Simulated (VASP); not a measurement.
Method: PBE GGA, VASP's PBE PAW potentials (set 64) (plane waves; VASP).

A VASP calculation is set up with these files.

### INCAR
```
SYSTEM = LiF
PREC = Accurate; ENCUT = 400; LREAL = .FALSE.
LASPH = .TRUE.
EDIFF = 1E-6; NELM = 100; ALGO = Normal
ISMEAR = 0; SIGMA = 0.01
GGA = PE
ISIF = 2
LWAVE = .FALSE.; LCHARG = .FALSE.
```

### POSCAR
```
LiF
1
    0.0000000000     1.9776700000     1.9776700000
    1.9776700000     0.0000000000     1.9776700000
    1.9776700000     1.9776700000     0.0000000000
Li F
1 1
Direct
  0.0000000000   0.0000000000   0.0000000000
  0.5000000000   0.5000000000   0.5000000000
```

KPOINTS:
```
Automatic mesh
0
Gamma
9 9 9
0 0 0
```

POTCAR, in this order: Li_sv F (PBE.64 set). Program: vasp_std.

The resulting files:

File OSZICAR:
```
       N       E                     dE             d eps       ncg     rms          rms(c)
DAV:   1     0.209248581983E+02    0.20925E+02   -0.50597E+03   678   0.917E+02
DAV:   2    -0.949175949659E+01   -0.30417E+02   -0.30074E+02   723   0.177E+02
DAV:   3    -0.101582546026E+02   -0.66650E+00   -0.66467E+00   819   0.239E+01
DAV:   4    -0.101665773290E+02   -0.83227E-02   -0.83204E-02   814   0.279E+00
DAV:   5    -0.101666812808E+02   -0.10395E-03   -0.10395E-03   848   0.202E-01    0.438E+00
DAV:   6    -0.966858232530E+01    0.49810E+00   -0.24114E+00   647   0.120E+01    0.145E+00
DAV:   7    -0.967238912535E+01   -0.38068E-02   -0.24253E-02   809   0.167E+00    0.899E-01
DAV:   8    -0.967878923398E+01   -0.64001E-02   -0.15639E-02   818   0.164E+00    0.958E-02
DAV:   9    -0.967888868040E+01   -0.99446E-04   -0.10684E-03   705   0.346E-01    0.402E-02
DAV:  10    -0.967896206462E+01   -0.73384E-04   -0.13002E-04   699   0.113E-01    0.110E-02
DAV:  11    -0.967896006104E+01    0.20036E-05   -0.50682E-06   801   0.266E-02    0.202E-03
DAV:  12    -0.967895985390E+01    0.20714E-06   -0.28123E-07   664   0.569E-03
   1 F= -.96789599E+01 E0= -.96789599E+01  d E =-.215108-142
```

### OUTCAR
```
------------------------ aborting loop because EDIFF is reached ----------------------------------------
  FORCE on cell =-STRESS in cart. coord.  units (eV):
  Direction    XX          YY          ZZ          XY          YZ          ZX
  --------------------------------------------------------------------------------------
  Total       -0.6902903     -0.6902903     -0.6902903     -0.0000000      0.0000000     -0.0000000
  in kB      -71.4909169    -71.4909169    -71.4909169     -0.0000000      0.0000000     -0.0000000
  external PRESSURE =     -71.4909169 kB  Pullay stress =       0.0000000 kB
  volume of cell :       15.47
      direct lattice vectors                 reciprocal lattice vectors
     0.000000000  1.977670000  1.977670000    -0.252822766  0.252822766  0.252822766
     1.977670000  0.000000000  1.977670000     0.252822766 -0.252822766  0.252822766
     1.977670000  1.977670000  0.000000000     0.252822766  0.252822766 -0.252822766
  FREE ENERGIE OF THE ION-ELECTRON SYSTEM (eV)
  ---------------------------------------------------
  free  energy   TOTEN  =        -9.6789598539 eV

  energy  without entropy=       -9.6789598539  energy(sigma->0) =       -9.67895985
```
(Selected blocks of OUTCAR.)

At this cut-off the stress carries a large Pulay error, which pulls relaxed volumes low. It even turns the sign here: a compressed cell like this one should show a positive pressure.

The structure comes from a computed database's LiF entry; how it stands against other phases isn't given here. The cell is that entry's with the lattice scaled by 0.98, which changes the volume by -5.9 %, and it was held fixed in this run.
